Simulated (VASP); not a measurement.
The system is TaSb.

```
Sb Ta
1.0
     3.59683   -0.08012   -0.11705
    -0.08012    3.69629   -0.10047
    -0.11705   -0.10047    3.53710
Sb Ta
1 1
Direct
  0.99314 0.99948 0.99034
  0.49732 0.49664 0.54181
```

The cell was built by a generator and needn't be a form met in nature.

```yaml
Program: VASP 6.6.1
Task: relaxation of cell and atoms
Functional: r2SCAN
Potentials_or_basis: VASP PAW PBE potentials, release 64 (Sb, Ta_pv)
Cutoff: 600 eV
k_mesh: 5 × 5 × 5, shifted
Occupations: gaussian, width 0.1315 eV
Spin: no spin polarisation
```

At the start: pressure -16.6 GPa; volume 23.46 Å³/atom.

How do energy, volume and symmetry change on relaxing?

Over 14 steps the energy falls by 306.7 meV/atom and the volume is 19.67 Å³/atom (-16.2 %); space group Pm-3m (No. 221, to 0.05 Å).

Step by step:
| step | energy change (eV) | largest force (eV/Å) | pressure (GPa) | volume (Å³) |
| --- | --- | --- | --- | --- |
| 1 | 0.0000 | 0.5576 | -16.59 | 46.91 |
| 2 | 0.4303 | 1.7388 | 50.71 | 32.23 |
| 3 | -0.4918 | 0.8684 | 0.39 | 39.77 |
| 4 | -0.4932 | 0.8848 | 1.34 | 39.52 |
| 5 | -0.5820 | 0.5753 | 1.39 | 39.16 |
| 6 | -0.5821 | 0.5721 | 1.45 | 39.14 |
| 7 | -0.6027 | 0.2097 | -2.32 | 40.00 |
| 8 | -0.6027 | 0.2169 | -2.26 | 39.98 |
| 9 | -0.6104 | 0.1173 | 1.27 | 39.05 |
| 10 | -0.6122 | 0.0805 | 0.15 | 39.32 |
| 11 | -0.6132 | 0.0446 | 0.00 | 39.36 |
| 12 | -0.6133 | 0.0317 | -0.08 | 39.38 |
| 13 | -0.6133 | 0.0328 | -0.07 | 39.37 |
| 14 | -0.6134 | 0.0142 | 0.10 | 39.33 |

Final structure:
```yaml
crystal:
  lattice:
    - [3.39034, 0.00020, 0.00089]
    - [-0.00035, 3.42130, 0.00031]
    - [-0.00080, 0.00000, 3.39092]
  atoms:
    - { symbol: Sb, position: [0.99524, 0.99811, 0.01643] }
    - { symbol: Ta, position: [0.49522, 0.49801, 0.51571] }
```

Caveat: the volume moved by over 15 % at a fixed basis, so the end points are rough; the PAW data sets were made with another functional, which shifts forces and pressure a little.

Timing: the r2SCAN cell relaxation behind this (2 atoms in its input) took 19 min of wall time on one MPI rank of AMD EPYC 7R13 (Zen 3). Command: `mpirun -np 1 vasp_std > vasp.out`. The host was shared, so the time is rough.
